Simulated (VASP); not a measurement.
# LuBi (P-6m2) in VASP: further runs

The runs below take LuBi through single point, with PBEsol.

Everything below comes from runs of VASP 6.6.1. Logs are shortened: lines on timing, memory, paths and dates and some standing lists are left out, and cuts for length are marked.

## Step 1: The cell of the first run

Symmetry: P-6m2, No. 187, hexagonal system. The conventional cell has a = 4.268 Å, b = 4.268 Å, c = 3.859 Å, α = 90.00°, β = 90.00°, γ = 120.00°. Within 4.1 Å of Lu (site symmetry -6m2) lie 6 Bi at 3.13 Å and 2 Lu at 3.86 Å. Bi (site symmetry -6m2) has 6 Lu at 3.13 Å and 2 Bi at 3.86 Å within 4.1 Å.

## Step 2: Single point, PBEsol (30.43 Å³/atom)

Contents of INCAR:

```
SYSTEM = LuBi
PREC = Accurate ; ENCUT = 520
EDIFF = 1E-6 ; ISMEAR = 0
SIGMA = 0.05 ; LREAL = .FALSE.
LASPH = .TRUE. ; NELM = 80
ALGO = Normal ; ISIF = 2
LWAVE = .FALSE. ; LCHARG = .FALSE.
GGA = PS ; NBANDS = 27
```

Contents of KPOINTS:

```
regular mesh
0
G
  10 10 8
  0 0 0
```

Contents of POSCAR:

```
LuBi
1.0
    4.2677849907      0.0000000000      0.0000000000
   -2.1338924954      3.6960102198      0.0000000000
    0.0000000000      0.0000000000      3.8586147579
Lu Bi
1 1
Direct
    0.0000000000      0.0000000000      0.0000000000
    0.6666666667      0.3333333333      0.5000000000
```

Potentials or basis: VASP PAW PBE potentials, release 64 (Lu, Bi_d).

Launch:

```bash
> cat potpaw_PBE.64/Lu/POTCAR potpaw_PBE.64/Bi_d/POTCAR > POTCAR
> mpirun -np 1 vasp_std > vasp.out
```

OUTCAR:

```text
SYSTEM = LuBi
   PREC = Accurate
   ENCUT = 520
   EDIFF = 1E-6
   ISMEAR = 0
   LREAL = .FALSE.
   LASPH = .TRUE.
   NELM = 80
   ISIF = 2
   GGA = PS

 ion  position               nearest neighbor table
   1  0.000  0.000  0.000-   2 3.13   2 3.13   2 3.13   2 3.13   2 3.13   2 3.13
   2  0.667  0.333  0.500-   1 3.13   1 3.13   1 3.13   1 3.13   1 3.13   1 3.13

  LATTYP: Found a hexagonal cell.
 ALAT       =     4.2677849907
 C/A-ratio  =     0.9041258560

  Lattice vectors:

 A1 = (   4.2677849907,   0.0000000000,   0.0000000000)
 A2 = (  -2.1338924954,   3.6960102198,   0.0000000000)
 A3 = (   0.0000000000,   0.0000000000,   3.8586147579)

Analysis of symmetry for initial positions (statically):
=====================================================================
 Subroutine PRICEL returns:
 Original cell was already a primitive cell.

 Routine SETGRP: Setting up the symmetry group for a
 hexagonal supercell.

 Subroutine GETGRP returns: Found 12 space group operations
 (whereof 12 operations were pure point group operations)
 out of a pool of 24 trial point group operations.

The static configuration has the point symmetry D_3h.

Analysis of symmetry for dynamics (positions and initial velocities):
=====================================================================
 Subroutine PRICEL returns:
 Original cell was already a primitive cell.

 Routine SETGRP: Setting up the symmetry group for a
 hexagonal supercell.

 Subroutine GETGRP returns: Found 12 space group operations
 (whereof 12 operations were pure point group operations)
 out of a pool of 24 trial point group operations.

The dynamic configuration has the point symmetry D_3h.

 Subroutine INISYM returns: Found 12 space group operations
 (whereof 12 operations are pure point group operations),
 and found     1 'primitive' translations

----------------------------------------------------------------------------------------

                                     Primitive cell

  volume of cell :      60.8649

  direct lattice vectors                    reciprocal lattice vectors
     4.267784991  0.000000000  0.000000000     0.234313585  0.135281011  0.000000000
    -2.133892495  3.696010220  0.000000000     0.000000000  0.270562022  0.000000000
     0.000000000  0.000000000  3.858614758     0.000000000  0.000000000  0.259160363

  length of vectors
     4.267784991  4.267784991  3.858614758     0.270562022  0.270562022  0.259160363

  position of ions in fractional coordinates (direct lattice)
     0.000000000  0.000000000  0.000000000
     0.666666667  0.333333333  0.500000000

  ion indices of the primitive-cell ions
   primitive index   ion index
                 1           1
                 2           2

----------------------------------------------------------------------------------------

 KPOINTS: regular mesh

Automatic generation of k-mesh.
 Grid dimensions read from file:
 generate k-points for:   10   10    8

 Generating k-lattice:

  Cartesian coordinates                     Fractional coordinates (reciprocal lattice)
     0.023431358  0.013528101  0.000000000     0.100000000  0.000000000  0.000000000
     0.000000000  0.027056202  0.000000000     0.000000000  0.100000000  0.000000000
     0.000000000  0.000000000  0.032395045     0.000000000  0.000000000  0.125000000

  Length of vectors
     0.027056202  0.027056202  0.032395045

  Shift w.r.t. Gamma in fractional coordinates (k-lattice)
     0.000000000  0.000000000  0.000000000

 Subroutine IBZKPT returns following result:
 ===========================================

 Found     70 irreducible k-points:

 Following reciprocal coordinates:
            Coordinates               Weight
  0.000000  0.000000  0.000000      1.000000
  0.100000 -0.000000  0.000000      6.000000
  0.200000 -0.000000  0.000000      6.000000
  0.300000  0.000000  0.000000      6.000000
  0.400000  0.000000  0.000000      6.000000
  0.500000  0.000000  0.000000      3.000000
[... 16 lines left out ...]
  0.300000  0.100000  0.125000     24.000000
  0.400000  0.100000  0.125000     24.000000
 [... further k-points ...]
   k-points           NKPTS =     70   k-points in BZ     NKDIM =     70   number of bands    NBANDS=     27
   number of dos      NEDOS =    301   number of ions     NIONS =      2
   total plane-waves  NPLWV =  30720
   dimension x,y,z NGX =    32 NGY =   32 NGZ =   30
   dimension x,y,z NGXF=    64 NGYF=   64 NGZF=   60
   ions per type =               1   1
   NGX,Y,Z   is equivalent  to a cutoff of  12.47, 12.47, 12.93 a.u.
   NGXF,Y,Z  is equivalent  to a cutoff of  24.93, 24.93, 25.85 a.u.
 SYSTEM =  LuBi
   PREC   = accura    normal or accurate (medium, high low for compatibility)
   ISTART =      0    job   : 0-new  1-cont  2-samecut
   ICHARG =      2    charge: 1-file 2-atom 10-const
   ISPIN  =      1    spin polarized calculation?
   LNONCOLLINEAR =      F non collinear calculations
   LSORBIT =      F    spin-orbit coupling
   LASPH  =      T    aspherical Exc in radial PAW
   ENCUT  =  520.0 eV  38.22 Ry    6.18 a.u.   7.94  7.94  7.17*2*pi/ulx,y,z
   NELM   =     80;   NELMIN=  2; NELMDL= -5     # of ELM steps
   EDIFF  = 0.1E-05   stopping-criterion for ELM
   LREAL  =      F    real-space projection
   EDIFFG = 0.1E-04   stopping-criterion for IOM
   NSW    =      0    number of steps for IOM
   IBRION =     -1    ionic relax: 0-MD 1-quasi-New 2-CG
   NFREE  =      0    steps in history (QN), initial steepest desc. (CG)
   ISIF   =      2    stress and relaxation
   ISYM   =      2    0-nonsym 1-usesym 2-fastsym
   POTIM  = 0.5000    time-step for ionic-motion
   TEBEG  =    0.0;   TEEND  =   0.0 temperature during run
   PSTRESS=    0.0 pullay stress
   NELECT =      40.0000    total number of electrons
   NUPDOWN=      -1.0000    fix difference up-down
   EMIN   =  10.00;   EMAX   =-10.00  energy-range for DOS
   EFERMI =   0.00;   METHOD = LEGACY
   ISMEAR =     0;   SIGMA  =   0.05  broadening in eV -4-tet -1-fermi 0-gaus
   EFERMI_NEDOS =   21; number of points for ismear=-14 and -15
   IALGO  =     38    algorithm
   IMIX   =      4    mixing-type and parameters
     AMIX     =   0.40;   BMIX     =  1.00
     AMIX_MAG =   1.60;   BMIX_MAG =  1.00
  volume/ion in A,a.u.               =      30.43       205.37
  Fermi-wavevector in a.u.,A,eV,Ry     =   1.423331  2.689705 27.563635  2.025870
  Thomas-Fermi vector in A             =   2.543940
   LORBIT       =      0    0 simple, 1 ext, 2 COOP (PROOUT), +10 PAW based schemes
   GGA     = PS    functional components
   LHFCALC =     F    Hartree Fock is set to
   AEXX    =    0.0000 exact exchange contribution
   IVDW    =     0    specifies the selected vdW correction
   LEPSILON=     F    determine dielectric tensor
   LRPA    =     F    only Hartree local field effects (RPA)
 non-spin polarized calculation
 Gauss-broadening in eV      SIGMA  =   0.05
  energy-cutoff  :      520.00
  volume of cell :       60.86
 maximum number of plane-waves:      1653
 NGX is ok and might be reduce to    32
   NGX = 15   NGY = 15   NGZ = 15

 number of electron      40.0000016 magnetization

 Free energy of the ion-electron system (eV)
  ---------------------------------------------------
  ext. energy  EPLUGINS =         0.00000000
  ---------------------------------------------------
  free energy    TOTEN  =       -10.31223570 eV

  energy without entropy =      -10.31115431  energy(sigma->0) =      -10.31169500

 E-fermi :   4.9291     XC(G=0): -10.3795

 val. band max:        4.9189386212   @ k =   0.3000   0.0000   0.0000
 cond. band min:       4.9372786878   @ k =   0.5000   0.0000   0.5000
 fundamental gap:      0.0183400666
 Fermi energy:         4.9290780440

 k-point     1 :       0.0000    0.0000    0.0000
  band No.  band energies     occupation
      1     -51.9443      2.00000
      2     -22.6422      2.00000
      3     -22.6422      2.00000
      4     -22.4727      2.00000
      5     -17.0942      2.00000
      6     -17.0746      2.00000
[... 19 lines left out ...]
     26       9.1697      0.00000
     27      11.3303      0.00000

 k-point     2 :       0.1000   -0.0000    0.0000
  band No.  band energies     occupation
      1     -51.9442      2.00000
      2     -22.6466      2.00000
      3     -22.6431      2.00000
      4     -22.4729      2.00000
      5     -17.0930      2.00000
      6     -17.0749      2.00000
[... 19 lines left out ...]
     26       8.9994      0.00000
     27      11.5275      0.00000

 k-point     3 :       0.2000   -0.0000    0.0000
  band No.  band energies     occupation
      1     -51.9440      2.00000
      2     -22.6581      2.00000
      3     -22.6452      2.00000
      4     -22.4733      2.00000
      5     -17.0898      2.00000
      6     -17.0756      2.00000
[... 19 lines left out ...]
     26       8.9700      0.00000
     27      11.9113      0.00000

 k-point     4 :       0.3000    0.0000    0.0000
  band No.  band energies     occupation
      1     -51.9437      2.00000
      2     -22.6722      2.00000
      3     -22.6478      2.00000
      4     -22.4739      2.00000
      5     -17.0863      2.00000
      6     -17.0765      2.00000
[... 19 lines left out ...]
     26       9.6725      0.00000
     27      12.4800      0.00000

 k-point     5 :       0.4000    0.0000    0.0000
  band No.  band energies     occupation
      1     -51.9435      2.00000
      2     -22.6836      2.00000
      3     -22.6499      2.00000
      4     -22.4744      2.00000
      5     -17.0839      2.00000
      6     -17.0772      2.00000
[... 19 lines left out ...]
     26      10.1674      0.00000
     27      11.8117      0.00000

 k-point     6 :       0.5000    0.0000    0.0000
  band No.  band energies     occupation
      1     -51.9434      2.00000
      2     -22.6879      2.00000
      3     -22.6508      2.00000
      4     -22.4745      2.00000
      5     -17.0831      2.00000
      6     -17.0775      2.00000
[... 444 lines left out ...]
      1     -51.9437      2.00000
      2     -22.6529      2.00000
      3     -22.6440      2.00000
      4     -22.4873      2.00000
      5     -17.0811      2.00000
      6     -17.0766      2.00000
[... 19 lines left out ...]
     26       9.7528      0.00000
     27      11.6871      0.00000

 k-point    22 :       0.2000    0.1000    0.1250
  band No.  band energies     occupation
      1     -51.9435      2.00000
      2     -22.6646      2.00000
      3     -22.6473      2.00000
      4     -22.4874      2.00000
      5     -17.0781      2.00000
      6     -17.0769      2.00000
[... 19 lines left out ...]
     26      10.6127      0.00000
     27      11.7481      0.00000

 k-point    23 :       0.3000    0.1000    0.1250
  band No.  band energies     occupation
      1     -51.9433      2.00000
      2     -22.6763      2.00000
      3     -22.6507      2.00000
      4     -22.4874      2.00000
      5     -17.0779      2.00000
      6     -17.0748      2.00000
[... 19 lines left out ...]
     26      11.3211      0.00000
     27      11.7329      0.00000

 k-point    24 :       0.4000    0.1000    0.1250
  band No.  band energies     occupation
      1     -51.9431      2.00000
      2     -22.6834      2.00000
      3     -22.6528      2.00000
      4     -22.4875      2.00000
      5     -17.0782      2.00000
      6     -17.0734      2.00000
[... 19 lines left out ...]
     26      11.1702      0.00000
     27      12.0422      0.00000

 [... further k-points ...]

------------------------ aborting loop because EDIFF is reached ----------------------------------------

  FORCE on cell =-STRESS in cart. coord.  units (eV):
  Direction    XX          YY          ZZ          XY          YZ          ZX
  --------------------------------------------------------------------------------------
  -------------------------------------------------------------------------------------
  Total       -0.3401623     -0.3401623     -0.3190510      0.0000000      0.0000000     -0.0000000
  in kB       -8.9542589     -8.9542589     -8.3985361      0.0000000      0.0000000     -0.0000000
  external PRESSURE =      -8.7690180 kB  Pullay stress =       0.0000000 kB

 VOLUME and BASIS-vectors are now :
 -----------------------------------------------------------------------------
  energy-cutoff  :      520.00
  volume of cell :       60.86
      direct lattice vectors                 reciprocal lattice vectors
     4.267784991  0.000000000  0.000000000     0.234313585  0.135281011  0.000000000
    -2.133892495  3.696010220  0.000000000     0.000000000  0.270562022  0.000000000
     0.000000000  0.000000000  3.858614758     0.000000000  0.000000000  0.259160363

 POSITION                                       TOTAL-FORCE (eV/Angst)
 -----------------------------------------------------------------------------------
      0.00000      0.00000      0.00000         0.000000     -0.000000      0.000000
      2.13389      1.23200      1.92931        -0.000000      0.000000      0.000000
 -----------------------------------------------------------------------------------
    total drift:                               -0.000001      0.000000      0.000000

  FREE ENERGIE OF THE ION-ELECTRON SYSTEM (eV)
  ---------------------------------------------------
  free  energy   TOTEN  =       -10.3122356980 eV

  energy  without entropy=      -10.3111543115  energy(sigma->0) =      -10.31169500
```

Wall time 34 s (1 thread of Intel Xeon 6975P-C (Granite Rapids), shared host); peak memory 0.27 GiB.

What came out:

- Free energy: -10.3122 eV
- Pressure: -0.9 GPa
- Band gap on the k mesh: zero (bands 20 and 21 overlap by 0.28 eV)

Levels at points of the mesh, in eV from the Fermi level:
| k point | band 17 | band 18 | band 19 | band 20 | band 21 | band 22 | band 23 | band 24 |
| --- | --- | --- | --- | --- | --- | --- | --- | --- |
| (0.00, 0.00, 0.00) | -5.51 | -1.07 | -1.07 | -0.20 | 0.75 | 1.27 | 3.10 | 3.10 |
| (0.50, 0.00, 0.00) | -5.49 | -4.66 | -0.68 | -0.28 | -0.21 | 2.92 | 2.93 | 3.31 |
| (0.00, 0.00, 0.50) | -5.50 | -5.21 | -0.13 | -0.13 | 1.48 | 1.48 | 3.65 | 3.65 |
| (0.50, 0.00, 0.50) | -5.50 | -3.61 | -2.87 | -1.54 | 0.01 | 2.87 | 3.23 | 3.41 |

Caveat: the PAW data sets were made with another functional, which shifts forces and pressure a little; spin-orbit coupling is left out, which moves the levels of the heavy elements.

## Step 3: Single point, PBEsol (31.03 Å³/atom)

This run uses another cell than the first one, of 31.03 Å³/atom.

Contents of INCAR:

```
SYSTEM = LuBi
ALGO = Normal ; EDIFF = 1E-7
ENCUT = 520 ; GGA = PS
ISIF = 2 ; ISMEAR = 0
LASPH = .True. ; LCHARG = .False.
LREAL = .False. ; LWAVE = .False.
NBANDS = 27 ; NELM = 80
PREC = Accurate ; SIGMA = 0.05
```

Contents of KPOINTS:

```
k-points
0
Gamma
  10 10 8
  0 0 0
```

Contents of POSCAR:

```
LuBi
1.0
    4.2998649021      0.0000000000      0.0000000000
   -2.1499324510      3.7237922380      0.0000000000
    0.0000000000      0.0000000000      3.8757881511
Lu Bi
1 1
Direct
    0.0000000000      0.0000000000      0.0000000000
    0.6666666667      0.3333333333      0.5000000000
```

Potentials or basis: VASP PAW PBE potentials, release 64 (Lu, Bi_d).

Launch:

```bash
> cat potpaw_PBE.64/Lu/POTCAR potpaw_PBE.64/Bi_d/POTCAR > POTCAR
> mpirun -np 1 vasp_std > vasp.out
```

Wall time 41 s (1 thread of Intel Xeon 6975P-C (Granite Rapids), shared host); peak memory 0.27 GiB.

The run converged. Its results:

```
Free energy            : -10.3022 eV
Pressure               : -1.9 GPa
Band gap on the k mesh : zero (bands 20 and 21 overlap by 0.27 eV)
```

Levels at points of the mesh, in eV from the Fermi level:
```tsv
k point	band 18	band 19	band 20	band 21	band 22	band 23
(0.00, 0.00, 0.00)	-1.08	-1.08	-0.19	0.72	1.12	3.04
(0.50, 0.00, 0.00)	-4.62	-0.73	-0.27	-0.20	2.83	2.87
(0.00, 0.00, 0.50)	-5.17	-0.16	-0.16	1.45	1.45	3.57
(0.50, 0.00, 0.50)	-3.58	-2.84	-1.53	0.00	2.77	3.13
```

Caveat: the PAW data sets were made with another functional, which shifts forces and pressure a little; spin-orbit coupling is left out, which moves the levels of the heavy elements.

The gap in the log of VASP goes by the Fermi energy; the results here count the filled bands.